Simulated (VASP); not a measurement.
GeO2 (rutile): the mBJ gap over mesh and path against the volume, with shape and ions relaxed at each volume; PBEsol's own equilibrium is at 9.419 Å³/atom. VASP (PAW), 520 eV cut-off, 6×6×9 Γ-centred mesh, Gaussian smearing of 0.050 eV, potentials Ge_d O. mBJ is a potential without an energy functional, so only the levels count. Fit the value as a straight line in ln V.

| V (Å³/atom) | mBJ gap over mesh and path (eV) |
|---|---|
| 8.289 | 5.322 |
| 8.571 | 4.795 |
| 8.854 | 4.314 |
| 9.137 | 3.880 |
| 9.419 | 3.497 |
| 9.702 | 3.165 |

Question: Fit the rows as the text says and predict the value at 9.984.

Answer: The slope against ln V is -13.74 eV, the volume deformation potential of this gap. The line misses the rows by up to 0.062 and gives 2.710 at 9.984. The run gave 2.890, +0.180 from the line, so the form doesn't hold that far.

Left out are failed runs and those whose mesh is unfit for this quantity.

The compound is GeO2 in the rutile structure.
